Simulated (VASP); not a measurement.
Output of a VASP run:

### OSZICAR
```
       N       E                     dE             d eps       ncg     rms          rms(c)
DAV:   1     0.452078765534E+03    0.45208E+03   -0.21188E+04   480   0.145E+03
DAV:   2     0.307746193253E+02   -0.42130E+03   -0.40779E+03   494   0.431E+02
DAV:   3    -0.278888953462E+02   -0.58664E+02   -0.57501E+02   539   0.131E+02
DAV:   4    -0.303096030292E+02   -0.24207E+01   -0.24095E+01   544   0.292E+01
DAV:   5    -0.303634047786E+02   -0.53802E-01   -0.53751E-01   539   0.409E+00    0.941E+00
DAV:   6    -0.294438727680E+02    0.91953E+00   -0.16601E+00   632   0.208E+01    0.706E+00
DAV:   7    -0.293448052619E+02    0.99068E-01   -0.10147E+00   547   0.540E+00    0.252E+00
DAV:   8    -0.293362164537E+02    0.85888E-02   -0.19144E-01   529   0.491E+00    0.682E-01
DAV:   9    -0.293330804683E+02    0.31360E-02   -0.17190E-02   563   0.183E+00    0.183E-01
DAV:  10    -0.293331916093E+02   -0.11114E-03   -0.30632E-03   572   0.347E-01    0.832E-02
DAV:  11    -0.293331402328E+02    0.51376E-04   -0.69938E-04   555   0.326E-01    0.358E-02
DAV:  12    -0.293331469293E+02   -0.66965E-05   -0.71384E-05   511   0.944E-02    0.139E-02
DAV:  13    -0.293331461070E+02    0.82235E-06   -0.61831E-06   523   0.440E-02
   1 F= -.29333146E+02 E0= -.29333146E+02  d E =-.259193E-25
```

OUTCAR:
```
------------------------ aborting loop because EDIFF is reached ----------------------------------------
  FORCE on cell =-STRESS in cart. coord.  units (eV):
  Direction    XX          YY          ZZ          XY          YZ          ZX
  --------------------------------------------------------------------------------------
  Total        0.2549387      0.2549387      0.1268055      0.0000000     -0.0000000      0.0000000
  in kB        2.3439216      2.3439216      1.1658574      0.0000001     -0.0000000      0.0000000
  external PRESSURE =       1.9512336 kB  Pullay stress =       0.0000000 kB
  volume of cell :      174.26
      direct lattice vectors                 reciprocal lattice vectors
    -2.856453000  2.856453000  5.339358000     0.000000000  0.175042264  0.093644217
     2.856453000 -2.856453000  5.339358000     0.175042264  0.000000000  0.093644217
     2.856453000  2.856453000 -5.339358000     0.175042264  0.175042264  0.000000000
  FREE ENERGIE OF THE ION-ELECTRON SYSTEM (eV)
  ---------------------------------------------------
  free  energy   TOTEN  =       -29.3331461070 eV

  energy  without entropy=      -29.3331461070  energy(sigma->0) =      -29.33314611
```
(Selected blocks of OUTCAR.)

File POSCAR:
```
Cd(GaSe2)2
1
   -2.8564530000     2.8564530000     5.3393580000
    2.8564530000    -2.8564530000     5.3393580000
    2.8564530000     2.8564530000    -5.3393580000
Cd Ga Se
1 2 4
Direct
  0.0000000000   0.0000000000   0.0000000000
  0.2500000000   0.7500000000   0.5000000000
  0.5000000000   0.5000000000   0.0000000000
  0.8651200000   0.4004300000   0.9896700000
  0.5995700000   0.5892400000   0.4646900000
  0.4107600000   0.8754500000   0.0103300000
  0.1245500000   0.1348800000   0.5353100000
```

Q: Write an INCAR and KPOINTS that could have produced this output.

A: Several could match; the one computed here: the input of the run itself, LDA (Ceperley-Alder, Perdew-Zunger), plane waves, VASP's LDA PAW potentials (set 64).

**KPOINTS**
```
Automatic mesh
0
Gamma
3 3 3
0 0 0
```

### INCAR
```
ALGO = Normal
EDIFF = 1E-6
ENCUT = 300
ISIF = 2
ISMEAR = 0
LASPH = .TRUE.
LCHARG = .FALSE.
LMAXMIX = 4
LREAL = .FALSE.
LWAVE = .FALSE.
NELM = 100
PREC = Accurate
SIGMA = 0.01
SYSTEM = Cd(GaSe2)2
```

POTCAR, in this order: Cd Ga_d Se (LDA.64 set). Program: vasp_std.

At this cut-off the stress carries a Pulay error, which pulls relaxed volumes low.

The structure comes from a computed database's CdGa2Se4 entry (I-4); how it stands against other phases isn't given here. The cell was not relaxed at this level. The k-mesh is coarse (spacing up to 0.52 per Å, 2π included), so the numbers may not be converged in it. The run is one of a series of settings (GGA removed, POTCAR Cd Ga_d Se (LDA.64 set) against the base run), some of them coarse on purpose.
